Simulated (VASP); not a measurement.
These are PBE GGA, VASP's PBE PAW potentials (set 64) (plane waves; VASP) values and carry that method's errors.

VASP input:

POSCAR:
```
Cu
1
    0.0000000000     1.7791291173     1.7791291173
    1.7791291173    -0.0000000000     1.7791291173
    1.7791291173     1.7791291173    -0.0000000000
Cu
1
Direct
  0.0000000000   0.0000000000   0.0000000000
```

**KPOINTS**
```
Automatic
0
G
 17 17 17
```

INCAR:
```
# general
SYSTEM =Cu
PREC   =Accurate
ENCUT  =500   # plane-wave cut-off (eV)
LREAL  =.False.   # projection in real space or not
LASPH  =.True.   # aspherical one-centre terms

# electronic loop
EDIFF  =1E-6   # SCF stop (eV)
NELM   =100   # most electronic steps
ALGO   =Normal   # blocked Davidson
LMAXMIX=4

# smearing
ISMEAR =1   # Methfessel-Paxton
SIGMA  =0.1   # width (eV)

# functional
GGA    =PE   # PBE

# ions
IBRION =2   # conjugate gradients
NSW    =40   # most ionic steps
ISIF   =3   # ions, shape and volume
EDIFFG =-0.02   # ionic stop
PSTRESS=100

# output
LWAVE  =.False.
LCHARG =.False.
```

POTCAR, in this order: Cu (PBE.64 set). Program: vasp_std.

Task: Predict the energy per atom (σ→0), band gap (on the k-mesh).

Result: 
* **energy per atom (σ→0)**: -3.704 eV/atom
* **band gap (on the k-mesh)**: none (metal, semimetal or under 0.01 eV)

File OSZICAR:
```
...
DAV:   6    -0.404402402994E+01    0.58438E+00   -0.16182E+01  3119   0.948E+01    0.362E+00
DAV:   7    -0.371866605755E+01    0.32536E+00   -0.24197E+00  3189   0.363E+01    0.652E-01
DAV:   8    -0.370523034940E+01    0.13436E-01   -0.54112E-03  4057   0.967E-01    0.244E-01
DAV:   9    -0.370416475274E+01    0.10656E-02   -0.72396E-03  3270   0.185E+00    0.277E-02
DAV:  10    -0.370417001240E+01   -0.52597E-05   -0.22695E-05  4331   0.891E-02    0.115E-02
DAV:  11    -0.370416754719E+01    0.24652E-05   -0.35629E-06  2498   0.425E-02    0.247E-04
DAV:  12    -0.370416772702E+01   -0.17984E-06   -0.47911E-08  1631   0.318E-03
   1 F= -.30011896E+01 E0= -.30012087E+01  d E =-.300119E+01
```

The compound is Cu in the fcc structure. It was relaxed first under an external pressure of 10 GPa. With PSTRESS set, F and E0 in the last line of OSZICAR include the pressure–volume term, so they are enthalpies and lie above the energy of -3.704 eV.
